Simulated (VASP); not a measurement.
Method: PBE GGA, VASP's PBE PAW potentials (set 64) (plane waves; VASP).

The input files of a VASP run:

File KPOINTS:
```
kpoints
0
Gamma
  4 5 1
0 0 0
```

File POSCAR:
```
CuCl(110) slab
1
    5.4224699100     0.0000000000     0.0000000000
    0.0000000000     3.8342655586     0.0000000000
    0.0000000000     0.0000000000    26.5373702854
Cu Cl
6 6
Direct
  0.9208258849   0.0000000000   0.6660849465
  0.6462969474   0.5000000000   0.6196551503
  0.9215699770   0.0000000000   0.5701063158
  0.4215699770   0.5000000000   0.4298936842
  0.1462969474   0.0000000000   0.3803448497
  0.4208258849   0.5000000000   0.3339150535
  0.2705298139   0.0000000000   0.6183900132
  0.7508446102   0.5000000000   0.7009764774
  0.2399327666   0.0000000000   0.4621602854
  0.7399327666   0.5000000000   0.5378397146
  0.2508446102   0.0000000000   0.2990235226
  0.7705298139   0.5000000000   0.3816099868
```

INCAR:
```
NELMIN=4
LORBIT=11
GGA=PE
EDIFF=1E-6
LDIPOL=.TRUE.
ISMEAR=0
IDIPOL=3
PREC=Normal
LWAVE=.FALSE.
LVHAR=.TRUE.
LREAL=.FALSE.   ! projection in real space or not
SIGMA=0.05   ! width (eV)
ENCUT=400   ! plane-wave cut-off (eV)
ALGO=Normal   ! blocked Davidson
DIPOL=0.5 0.5 0.5
LMAXMIX=4   ! l cut-off of mixed one-centre charges
LASPH=.TRUE.
NELM=100   ! most electronic steps
LCHARG=.FALSE.
SYSTEM=CuCl(110) slab
```

POTCAR, in this order: Cu Cl (PBE.64 set). Program: vasp_std. Read from the step before: WAVECAR.

What VASP printed:

**OSZICAR**
```
       N       E                     dE             d eps       ncg     rms          rms(c)
DAV:   1    -0.384965248593E+02   -0.38497E+02   -0.85640E-05  2048   0.173E-01    0.149E-02
DAV:   2    -0.384965202558E+02    0.46036E-05   -0.53009E-05  1776   0.263E-01    0.124E-02
DAV:   3    -0.384965179677E+02    0.22880E-05   -0.10492E-05  1224   0.111E-01    0.610E-03
DAV:   4    -0.384965181479E+02   -0.18018E-06   -0.35592E-06  1008   0.151E-02
   1 F= -.38496518E+02 E0= -.38496518E+02  d E =-.106637E-15
```

File OUTCAR:
```
------------------------ aborting loop because EDIFF is reached ----------------------------------------
  FORCE on cell =-STRESS in cart. coord.  units (eV):
  Direction    XX          YY          ZZ          XY          YZ          ZX
  --------------------------------------------------------------------------------------
  Total       -1.9999379     -2.0120355     -0.2143019      0.0000000      0.0000000      0.0000000
  in kB       -5.8075088     -5.8426381     -0.6222994      0.0000000      0.0000000      0.0000000
  external PRESSURE =      -4.0908154 kB  Pullay stress =       0.0000000 kB
  volume of cell :      551.74
      direct lattice vectors                 reciprocal lattice vectors
     5.422469910  0.000000000  0.000000000     0.184417805  0.000000000  0.000000000
     0.000000000  3.834265559  0.000000000     0.000000000  0.260806140  0.000000000
     0.000000000  0.000000000 26.537370285     0.000000000  0.000000000  0.037682709
 POSITION                                       TOTAL-FORCE (eV/Angst)
 -----------------------------------------------------------------------------------
      4.99315      0.00000     17.67614        -0.016375      0.000000      0.023649
      3.50453      1.91713     16.44402         0.013635      0.000000      0.010385
      4.99719      0.00000     15.12912         0.011325      0.000000     -0.011841
      2.28595      1.91713     11.40825         0.011325      0.000000      0.011841
      0.79329      0.00000     10.09335         0.013635      0.000000     -0.010385
      2.28192      1.91713      8.86123        -0.016375      0.000000     -0.023649
      1.46694      0.00000     16.41044         0.007703      0.000000      0.016445
      4.07143      1.91713     18.60207        -0.014454      0.000000     -0.009245
      1.30103      0.00000     12.26452        -0.001834      0.000000      0.005393
      4.01226      1.91713     14.27285        -0.001834      0.000000     -0.005393
      1.36020      0.00000      7.93530        -0.014454      0.000000      0.009245
      4.17817      1.91713     10.12693         0.007703      0.000000     -0.016445
 -----------------------------------------------------------------------------------
    total drift:                               -0.005746     -0.000000     -0.000025
  FREE ENERGIE OF THE ION-ELECTRON SYSTEM (eV)
  ---------------------------------------------------
  free  energy   TOTEN  =       -38.4965181479 eV

  energy  without entropy=      -38.4965181479  energy(sigma->0) =      -38.49651815

 total charge

# of ion       s       p       d       tot
------------------------------------------
    1        0.318   0.271   9.328   9.917
    2        0.324   0.261   9.300   9.885
    3        0.313   0.267   9.329   9.909
    4        0.313   0.267   9.329   9.909
    5        0.324   0.261   9.300   9.885
    6        0.318   0.271   9.328   9.917
    7        1.596   3.487   0.000   5.083
    8        1.594   3.489   0.000   5.083
    9        1.595   3.492   0.000   5.086
   10        1.595   3.492   0.000   5.086
   11        1.594   3.489   0.000   5.083
   12        1.596   3.487   0.000   5.083
--------------------------------------------------
tot         11.479  22.534  55.913  89.926
```
(Selected blocks of OUTCAR.)

The cell is a thin slab with vacuum, built from CuCl (zinc blende): (110) face.
